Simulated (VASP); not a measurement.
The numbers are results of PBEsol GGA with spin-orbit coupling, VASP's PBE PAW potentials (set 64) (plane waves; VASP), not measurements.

Input for VASP

POSCAR:
```
SnS
1
    0.0000000000     2.8711861476     2.8711861476
    2.8711861476     0.0000000000     2.8711861476
    2.8711861476     2.8711861476     0.0000000000
Sn S
1 1
Direct
  0.5000000000   0.5000000000   0.5000000000
  0.0000000000   0.0000000000   0.0000000000
```

### KPOINTS_OPT
```
k-points along high-symmetry lines
8
Line-mode
Reciprocal
  0.000000   0.000000   0.000000 ! GAMMA
  0.500000   0.000000   0.500000 ! X

  0.500000   0.000000   0.500000 ! X
  0.625000   0.250000   0.625000 ! U

  0.375000   0.375000   0.750000 ! K
  0.000000   0.000000   0.000000 ! GAMMA

  0.000000   0.000000   0.000000 ! GAMMA
  0.500000   0.500000   0.500000 ! L

  0.500000   0.500000   0.500000 ! L
  0.500000   0.250000   0.750000 ! W

  0.500000   0.250000   0.750000 ! W
  0.500000   0.000000   0.500000 ! X
```

INCAR:
```
# general
SYSTEM     = SnS
PREC       = Accurate
ENCUT      = 400   # plane-wave cut-off (eV)
LREAL      = .FALSE.
LASPH      = .TRUE.   # aspherical one-centre terms

# electronic loop
EDIFF      = 1E-6   # SCF stop (eV)
NELM       = 100
ALGO       = Normal
LMAXMIX    = 4   # l cut-off of mixed one-centre charges

# smearing
ISMEAR     = 0
SIGMA      = 0.05

# functional
GGA        = PS   # PBEsol
GGA_COMPAT = .FALSE.

# spin
MAGMOM     = 0 0 0 0 0 0
LSORBIT    = .TRUE.

# output
LWAVE      = .FALSE.
LCHARG     = .FALSE.
```

### KPOINTS
```
Automatic mesh
0
G
  7 7 7
```

POTCAR, in this order: Sn_d S (PBE.64 set). Program: vasp_ncl.

The resulting files:

### OUTCAR
```
 ion  position               nearest neighbor table
   1  0.500  0.500  0.500-   2 2.87   2 2.87   2 2.87   2 2.87   2 2.87   2 2.87
   2  0.000  0.000  0.000-   1 2.87   1 2.87   1 2.87   1 2.87   1 2.87   1 2.87
  LATTYP: Found a face centered cubic cell.
 ALAT       =     5.7423722952
 Subroutine PRICEL returns:
 Original cell was already a primitive cell.
 Subroutine GETGRP returns: Found 48 space group operations
The static configuration has the point symmetry O_h .
The dynamic configuration has the point symmetry O_h .
The overall configuration has the point symmetry O_h .
 Subroutine INISYM returns: Found 48 space group operations
 Subroutine IBZKPT returns following result:
 Found     20 irreducible k-points:

 Following reciprocal coordinates:
            Coordinates               Weight
  0.000000  0.000000  0.000000      1.000000
  0.142857  0.000000  0.000000      8.000000
  0.285714  0.000000  0.000000      8.000000
  0.428571  0.000000  0.000000      8.000000
  0.142857  0.142857  0.000000      6.000000
  0.285714  0.142857  0.000000     24.000000
  0.428571  0.142857  0.000000     24.000000
 -0.428571  0.142857  0.000000     24.000000
 -0.285714  0.142857  0.000000     24.000000
 -0.142857  0.142857  0.000000     12.000000
  0.285714  0.285714  0.000000      6.000000
  0.428571  0.285714  0.000000     24.000000
 -0.428571  0.285714  0.000000     24.000000
 -0.285714  0.285714  0.000000     12.000000
  0.428571  0.428571  0.000000      6.000000
 -0.428571  0.428571  0.000000     12.000000
  0.428571  0.285714  0.142857     24.000000
 -0.428571  0.285714  0.142857     48.000000
 -0.428571  0.428571  0.142857     24.000000
 -0.285714  0.428571  0.142857     24.000000
   k-points           NKPTS =     20   k-points in BZ     NKDIM =     20   number of bands    NBANDS=     28
   number of dos      NEDOS =    301   number of ions     NIONS =      2
   total plane-waves  NPLWV =  21952
...
```

OSZICAR:
```
       N       E                     dE             d eps       ncg     rms          rms(c)
DAV:   1     0.163136624669E+03    0.16314E+03   -0.84038E+03  1144   0.161E+03
DAV:   2     0.121508898672E+02   -0.15099E+03   -0.14659E+03  1156   0.426E+02
DAV:   3    -0.880397613474E+01   -0.20955E+02   -0.20299E+02  1344   0.144E+02
DAV:   4    -0.978264354216E+01   -0.97867E+00   -0.97125E+00  1296   0.322E+01
DAV:   5    -0.981373008317E+01   -0.31087E-01   -0.31080E-01  1464   0.593E+00    0.620E+00
DAV:   6    -0.956383874499E+01    0.24989E+00   -0.58513E-01  1512   0.633E+00    0.392E+00
DAV:   7    -0.956330900731E+01    0.52974E-03   -0.10450E-01  1340   0.186E+00    0.177E+00
DAV:   8    -0.956255503450E+01    0.75397E-03   -0.10240E-02  1352   0.988E-01    0.400E-01
DAV:   9    -0.956238102689E+01    0.17401E-03   -0.76492E-04  1448   0.254E-01    0.112E-01
DAV:  10    -0.956239787373E+01   -0.16847E-04   -0.45320E-04  1380   0.150E-01    0.509E-02
DAV:  11    -0.956241713533E+01   -0.19262E-04   -0.95209E-05  1328   0.962E-02    0.203E-02
DAV:  12    -0.956241596141E+01    0.11739E-05   -0.80282E-06  1156   0.291E-02    0.416E-03
DAV:  13    -0.956241602730E+01   -0.65888E-07   -0.91118E-07   880   0.778E-03
   1 F= -.95624160E+01 E0= -.95624160E+01  d E =-.119565E-11  mag=    -0.0000    -0.0000     0.0000
       N       E                     dE             ncg
       N       E                     dE             ncg
       N       E                     dE             ncg
```

File OUTCAR:
```
------------------------ aborting loop because EDIFF is reached ----------------------------------------
  FORCE on cell =-STRESS in cart. coord.  units (eV):
  Direction    XX          YY          ZZ          XY          YZ          ZX
  --------------------------------------------------------------------------------------
  Total       -0.0218987     -0.0218987     -0.0218987      0.0000000      0.0000000      0.0000000
  in kB       -0.7411655     -0.7411655     -0.7411655      0.0000000      0.0000000      0.0000000
  external PRESSURE =      -0.7411655 kB  Pullay stress =       0.0000000 kB
  volume of cell :       47.34
      direct lattice vectors                 reciprocal lattice vectors
     0.000000000  2.871186148  2.871186148    -0.174144056  0.174144056  0.174144056
     2.871186148  0.000000000  2.871186148     0.174144056 -0.174144056  0.174144056
     2.871186148  2.871186148  0.000000000     0.174144056  0.174144056 -0.174144056
  FREE ENERGIE OF THE ION-ELECTRON SYSTEM (eV)
  ---------------------------------------------------
  free  energy   TOTEN  =        -9.5624160273 eV

  energy  without entropy=       -9.5624160273  energy(sigma->0) =       -9.56241603

 Ion:    1  E_soc:     -0.0830197

 Ion:    2  E_soc:     -0.0025258
```
(Selected blocks of OUTCAR.)

The structure comes from a computed database's SnS entry (Fm-3m); how it stands against other phases isn't given here. It was relaxed first.
